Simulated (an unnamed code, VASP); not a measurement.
# Cross-check of GaSb between VASP and the unnamed code, part 3 of 3

One calculation is typed for both programs; each brings its own data sets. How far apart do they land? The cell is taken from a series of runs on this material, whose earlier steps may have relaxed, scaled, displaced or heated it; both programs get it as it stands.

VASP 6.6.1 and the unnamed code.

So far: VASP: zone-centre phonons, LDA, pair 1; the unnamed code: zone-centre phonons, LDA, pair 1; Differences; VASP: zone-centre phonons, LDA, pair 2; the unnamed code: zone-centre phonons, LDA, pair 2; Side by side.

## (8) the unnamed code: zone-centre phonons, LDA, pair 3

Level of this step: the unnamed code beside VASP: Kohn-Sham DFT, plane waves, LDA (unnamed code).

Second derivatives magnify differences that forces hide, and they need a tight electronic threshold.

The cell is taken from a series of runs on this material, whose earlier steps may have relaxed, scaled, displaced or heated it; both programs get it as it stands.

Contents of input.yaml:

```yaml
crystal:
  lattice:
    - [4.2686047967, 0.0, 0.0]
    - [-2.1343023983, 3.8445890003, 0.0]
    - [0.0, 0.0, 25.2]
  atoms:
    - { symbol: Ga, position: [0.3353242183, 0.6706484366, 0.4089582775] }
    - { symbol: Sb, position: [0.6646757817, 0.3293515634, 0.3846925162] }
  periodic: [true, true, false]
kpoints:
  mp_grid: { grid: [9, 9, 1] }
hamiltonian:
  xc: lda
  pseudopotentials: { kind: paw, paw: { folder: soft_1 }, xc_functional: pbe }
scf:
  occupations: { method: fixed }
output:
  eigenvalues: true
phonons:
  method: dfpt
```

On the command line:

```console
$ dft run input.yaml --threads 4 --pin off --max-ram 16384MiB --backend cpu --events-out ev --progress --plain --runs-dir out
```

Numbers of over 12 decimals in the logs are rounded to 6 here.

The log of the run:

```text
[...]
Crystal: 2 atoms, lattice volume = 413.558 Å³
Basis set: ecut = 420 eV, 8099 PW (Γ), exchange–correlation on 60×60×360 points (8 copies of the dense FFT grid, shifted against one another)
Bands: 18, of which v1, the nominal top of the filled ones, is band 14 counted from 1 (13 counted from 0)
Symmetry: 2 space group operations
k-points: 25 of 81 (time reversal used)
[...]
k-point 2: bands = [... 10 lower, -14.8957, -8.9056, -6.6372, -5.8343, -2.9516, -2.0574, -0.6764, 0.1529]
  k-point 24: bands = [... 10 lower, -14.0878, -10.4320, -7.4554, -5.8684, -3.1120, -1.4004, -0.6007, 0.3749]
  ° read free of the cell's end (the report's vacuum.weakly_bound_levels)
[...]
ASR residual: 1.433e-4 → 0.000e0 eV/Å²; symmetrization residual: 2.897e-5 eV/Å²
  ASR residual per site (eV/Å²): 1.43e-4 1.24e-4
  Γ frequencies (cm⁻¹): 0.00 0.00 0.00 121.38 226.63 231.54
[...]
[key lines of the parts left out:]
SCF converged after 10 iterations
Free energy (F): -10042.050140 eV
Fermi energy:    -5.177700 eV
```

The job ended after 35 s (4 threads of Arm Neoverse V1, shared host; peak memory 1.1 GiB).

## (9) VASP: zone-centre phonons, LDA, pair 3

The same cell, functional (in two slightly different forms) and mesh now go to VASP, with its own data sets.

Contents of INCAR:

```
SYSTEM = GaSb
PREC = Accurate
ENCUT = 500
EDIFF = 1E-08
NELM = 120
ISMEAR = 0
SIGMA = 0.01
LREAL = .FALSE.
ALGO = Normal
GGA = PW92
NBANDS = 15
LORBIT = 11
LWAVE = .FALSE.
LCHARG = .FALSE.
ISIF = 2
IBRION = 8
LASPH = .TRUE.
GGA_COMPAT = .FALSE.
EFERMI = MIDGAP
NELMDL = -8
KPAR = 2
```

Contents of POSCAR:

```
GaSb
1.0
    4.2686047967      0.0000000000      0.0000000000
   -2.1343023983      3.8445890003      0.0000000000
    0.0000000000      0.0000000000     25.2000000000
Ga Sb
1 1
Direct
    0.3353242183      0.6706484366      0.4089582775
    0.6646757817      0.3293515634      0.3846925162
```

Contents of KPOINTS:

```
Automatic mesh
0
Gamma
9 9 1
0 0 0
```

The projector-augmented-wave data sets are Ga_d and Sb (LDA family, release 64).

On the command line:

```console
$ mpirun -np 2 vasp_std
```

The log of the run:

```text
[... set-up lines as in an earlier step ...]
 entering main loop
       N       E                     dE             d eps       ncg     rms          rms(c)
DAV:   1     0.712221966860E+02    0.71222E+02   -0.67122E+03   926   0.805E+02
DAV:   2    -0.166675240555E+01   -0.72889E+02   -0.69937E+02   904   0.166E+02
DAV:   3    -0.756091003552E+01   -0.58942E+01   -0.58662E+01   974   0.503E+01
DAV:   4    -0.777380216998E+01   -0.21289E+00   -0.21275E+00  1032   0.110E+01
[...]
DAV:  26    -0.759012615147E+01   -0.57779E-07   -0.20279E-10   634   0.748E-05    0.125E-05
DAV:  27    -0.759012617738E+01   -0.25914E-07    0.23367E-10   711   0.510E-05    0.620E-06
DAV:  28    -0.759012618142E+01   -0.40418E-08    0.47267E-10   760   0.297E-05
   1 F= -.75901262E+01 E0= -.75901262E+01  d E =0.000000E+00
 Linear response reoptimize wavefunctions to high precision
DAV:   1    -0.759012618436E+01   -0.29368E-08    0.50991E-10   781   0.204E-05
DAV:   2    -0.759012618434E+01    0.24556E-10    0.54313E-10   746   0.112E-05
 Linear response DOF=           6
 Linear response progress:
[...]
RMM:  10    -0.266283836670E-01    0.13449E-07   -0.96796E-09  1564   0.184E-04    0.122E-05
RMM:  11    -0.266284059638E-01   -0.22297E-07   -0.43949E-10  1603   0.835E-05    0.520E-06
RMM:  12    -0.266284048386E-01    0.11252E-08    0.13814E-10  1509   0.442E-05    0.579E-06
 first order change of Fermi-energy  -0.10498E-02
 force on displaced ion       2 direction 2 :  -0.000  -8.527  -0.109
 Linear response progress:
  Degree of freedom:   6/  6
       N       E                     dE             d eps       ncg     rms          rms(c)
RMM:   1    -0.431787222449E-01   -0.43179E-01    0.29946E-02  1433   0.118E+00
RMM:   2    -0.433099507679E-01   -0.13123E-03   -0.23620E-03  1435   0.273E-01    0.410E-02
RMM:   3    -0.432769475585E-01    0.33003E-04   -0.17330E-04  1543   0.845E-02    0.201E-02
RMM:   4    -0.432400716299E-01    0.36876E-04   -0.33564E-05  1547   0.369E-02    0.729E-03
[...]
RMM:  13    -0.432207555584E-01    0.19987E-07   -0.12254E-08  1479   0.328E-04    0.422E-05
RMM:  14    -0.432208106443E-01   -0.55086E-07   -0.12054E-08  1592   0.194E-04    0.175E-05
RMM:  15    -0.432208019458E-01    0.86986E-08   -0.96460E-10  1487   0.760E-05    0.937E-06
 first order change of Fermi-energy  -0.12211E+01
 force on displaced ion       2 direction 3 :  -0.000  -0.104  -2.334
 Linear response finished
```

OUTCAR, selected parts (step 9):

```text
  Total       -0.4840814     -1.5833122      0.0028194     -0.0000000      0.0005565      0.0000000
  in kB       -1.8753940     -6.1339570      0.0109226     -0.0000000      0.0021559      0.0000000
  external PRESSURE =      -2.6661428 kB  Pullay stress =       0.0000000 kB

 POSITION                                       TOTAL-FORCE (eV/Angst)
 -----------------------------------------------------------------------------------
      0.00000      2.57837     10.30575         0.000000      0.001583      0.009024
      2.13430      1.26622      9.69425        -0.000000     -0.001583     -0.009024
 -----------------------------------------------------------------------------------
    total drift:                                0.000000      0.000328      0.000080

[... 1 part as in an earlier step ...]

[... 1 further part left out ...]
```

## (10) Side by side

What differs besides the data sets and the points named for the pairs above, as far as they apply: the data sets hold 28 valence electrons in the unnamed code (on its PAW soft_1 files) and 18 in VASP. Total energies have different zeros and are not compared.

Both answers:

| quantity | unnamed code | VASP | difference |
| --- | --- | --- | --- |
| optical mode 1 (cm⁻¹) | 121.4 | 119.3 | +1.78 % |
| optical mode 2 (cm⁻¹) | 226.6 | 229.3 | -1.18 % |
| optical mode 3 (cm⁻¹) | 231.5 | 234.1 | -1.08 % |

Modes are paired by rising frequency, not by their patterns, so a pair may set unlike modes beside each other; they are those without the splitting of longitudinal modes. Where the cell holds vacuum, a pressure given here is an average over it and none of the material.

## (11) What came out

```json
{
  "r.m.s. difference of the optical zone-centre modes, each program's sorted by frequency (zone-centre phonons, LDA, pair 1)": "2.4 cm⁻¹",
  "difference in optical mode 1 (zone-centre phonons, LDA, pair 1)": "+1.8 %",
  "r.m.s. difference of the optical zone-centre modes, each program's sorted by frequency (zone-centre phonons, LDA, pair 2)": "2.3 cm⁻¹",
  "difference in optical mode 1 (zone-centre phonons, LDA, pair 2)": "+2.1 %",
  "r.m.s. difference of the optical zone-centre modes, each program's sorted by frequency (zone-centre phonons, LDA, pair 3)": "2.5 cm⁻¹",
  "difference in optical mode 1 (zone-centre phonons, LDA, pair 3)": "+1.8 %"
}
```

The r.m.s. difference of the optical zone-centre modes, each program's sorted by frequency is 2.4 cm⁻¹ (zone-centre phonons, LDA, pair 1). The data sets hold unlike numbers of valence electrons (28 in the unnamed code and 18 in VASP), so part of the differences may come from the potentials. Among the rows given in per cent, the largest difference of the zone-centre phonons, LDA, pair 1 pair is in optical mode 1, +1.8 %. Among the rows given in per cent, the largest difference of the zone-centre phonons, LDA, pair 2 pair is in optical mode 1, +2.1 %. Among the rows given in per cent, the largest difference of the zone-centre phonons, LDA, pair 3 pair is in optical mode 1, +1.8 %. 1 further pair of this series is not shown here. Such differences can come from data sets, numerical settings and the points named under the comparisons, not from the functional's error against experiment.

[Lines on the potential files, build, host, timing and source positions are cut from VASP's logs without a mark.]

[Logs are printed without paths, hosts, clocks, repeated set-up lines and the standing remarks that a program may print on its own settings, such as how far it seeks lower states.]

[Hosts, paths, dates, database ids (printed as entryN), source tags and the programs' standing remarks are cut or masked in the printed files.]

[VASP runs that did not converge can be left out without a line of their own.]
